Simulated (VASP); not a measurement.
Level of theory: LDA (Ceperley-Alder, Perdew-Zunger), VASP's LDA PAW potentials (set 64) (plane waves; VASP 6.6.1).

VASP ran on this input.

KPOINTS:
```
Regular mesh
0
gamma
 8 8 6
```

### POSCAR
```
FeS
1
    3.5156805060     0.0000000000     0.0000000000
    0.0000000000     3.5156805060     0.0000000000
    0.0000000000     0.0000000000     4.8537575707
Fe S
2 2
Direct
  0.5000000000   0.5000000000   0.0000000000
  0.0000000000   0.0000000000   0.0000000000
  0.5000000000   0.0000000000   0.2471572064
  0.0000000000   0.5000000000   0.7528427936
```

### INCAR
```
ALGO = Normal
EDIFF = 1E-7
ENCUT = 530
IBRION = 6
ISIF = 3
ISMEAR = 1
LASPH = .True.
LCHARG = .False.
LMAXMIX = 4
LREAL = .False.
LWAVE = .False.
NELM = 100
NFREE = 2
NSW = 1
POTIM = 0.015
PREC = Accurate
SIGMA = 0.1
SYSTEM = FeS
```

POTCAR, in this order: Fe S (LDA.64 set). Program: vasp_std.

The resulting files:

File OUTCAR:
```
 ion  position               nearest neighbor table
   1  0.500  0.500  0.000-   3 2.13   4 2.13   3 2.13   4 2.13   2 2.49   2 2.49   2 2.49   2 2.49
  LATTYP: Found a simple tetragonal cell.
 ALAT       =     3.5156805060
 C/A-ratio  =     1.3806025782
 Subroutine PRICEL returns:
 Original cell was already a primitive cell.
 Subroutine GETGRP returns: Found 16 space group operations
The static configuration has the point symmetry D_2d.
 The point group associated with its full space group is D_4h.
The dynamic configuration has the point symmetry D_2d.
 Subroutine INISYM returns: Found 16 space group operations
 Subroutine IBZKPT returns following result:
 Found     60 irreducible k-points:

 Following reciprocal coordinates:
            Coordinates               Weight
  0.000000  0.000000  0.000000      1.000000
  0.125000  0.000000  0.000000      4.000000
  0.250000  0.000000  0.000000      4.000000
  0.375000  0.000000  0.000000      4.000000
  0.500000  0.000000  0.000000      2.000000
  0.125000  0.125000  0.000000      4.000000
  0.250000  0.125000  0.000000      8.000000
  0.375000  0.125000  0.000000      8.000000
  0.500000  0.125000  0.000000      4.000000
  0.250000  0.250000  0.000000      4.000000
  0.375000  0.250000  0.000000      8.000000
  0.500000  0.250000  0.000000      4.000000
  0.375000  0.375000  0.000000      4.000000
  0.500000  0.375000  0.000000      4.000000
  0.500000  0.500000  0.000000      1.000000
  0.000000  0.000000  0.166667      2.000000
  0.125000  0.000000  0.166667      8.000000
  0.250000  0.000000  0.166667      8.000000
  0.375000  0.000000  0.166667      8.000000
  0.500000  0.000000  0.166667      4.000000
  0.125000  0.125000  0.166667      8.000000
  0.250000  0.125000  0.166667     16.000000
  0.375000  0.125000  0.166667     16.000000
...
```

### OUTCAR
```


   1 f  =   13.180517 THz    82.815634 2PiTHz  439.654739 cm-1    54.510216 meV

   2 f  =   13.180517 THz    82.815634 2PiTHz  439.654739 cm-1    54.510216 meV

   3 f  =   12.854110 THz    80.764758 2PiTHz  428.766972 cm-1    53.160305 meV

   4 f  =   12.517161 THz    78.647640 2PiTHz  417.527540 cm-1    51.766794 meV

   5 f  =   12.517161 THz    78.647640 2PiTHz  417.527540 cm-1    51.766794 meV

   6 f  =   12.003480 THz    75.420091 2PiTHz  400.393004 cm-1    49.642383 meV

   7 f  =    7.994065 THz    50.228194 2PiTHz  266.653319 cm-1    33.060783 meV

   8 f  =    7.770332 THz    48.822439 2PiTHz  259.190391 cm-1    32.135498 meV

   9 f  =    7.770332 THz    48.822439 2PiTHz  259.190391 cm-1    32.135498 meV

  10 f/i=    0.000000 THz     0.000002 2PiTHz    0.000009 cm-1     0.000001 meV

  11 f/i=    0.000331 THz     0.002078 2PiTHz    0.011034 cm-1     0.001368 meV

  12 f/i=    0.000331 THz     0.002078 2PiTHz    0.011034 cm-1     0.001368 meV

 ELASTIC MODULI CONTR FROM IONIC RELAXATION (kBar)
 Direction    XX          YY          ZZ          XY          YZ          ZX
 --------------------------------------------------------------------------------
 XX       -1391.9318   -103.2187   -911.7571      0.0000      0.0000      0.0000
 YY        -103.2187  -1391.9318   -911.7571      0.0000     -0.0000     -0.0000
 ZZ        -911.7571   -911.7571  -1111.9965      0.0000     -0.0000      0.0000
 XY           0.0000      0.0000      0.0000      0.0000      0.0000      0.0000
 YZ           0.0000     -0.0000     -0.0000      0.0000   -952.9456      0.0000
 ZX           0.0000     -0.0000      0.0000      0.0000      0.0000   -952.9455
 --------------------------------------------------------------------------------

 TOTAL ELASTIC MODULI (kBar)
 Direction    XX          YY          ZZ          XY          YZ          ZX
 --------------------------------------------------------------------------------
 XX        1692.4934   1209.0484    237.8252      0.0000      0.0000      0.0000
 YY        1209.0484   1692.4934    237.8252      0.0000     -0.0000     -0.0000
 ZZ         237.8252    237.8252    384.7600      0.0000     -0.0000      0.0000
 XY           0.0000      0.0000      0.0000   1258.2852      0.0000      0.0000
 YZ           0.0000     -0.0000     -0.0000      0.0000     86.5846      0.0000
 ZX           0.0000     -0.0000      0.0000      0.0000      0.0000     86.5847
 --------------------------------------------------------------------------------
```
(Selected blocks of OUTCAR.)

Finite-difference elastic constants of metals are sensitive to mesh and smearing; shear constants can be off by tens of GPa.

The structure comes from a computed database's FeS entry (P4/nmm); how it stands against other phases isn't given here. It was relaxed first, which changed the volume by -12 %. The run is not spin-polarised, so no magnetic state was tried.
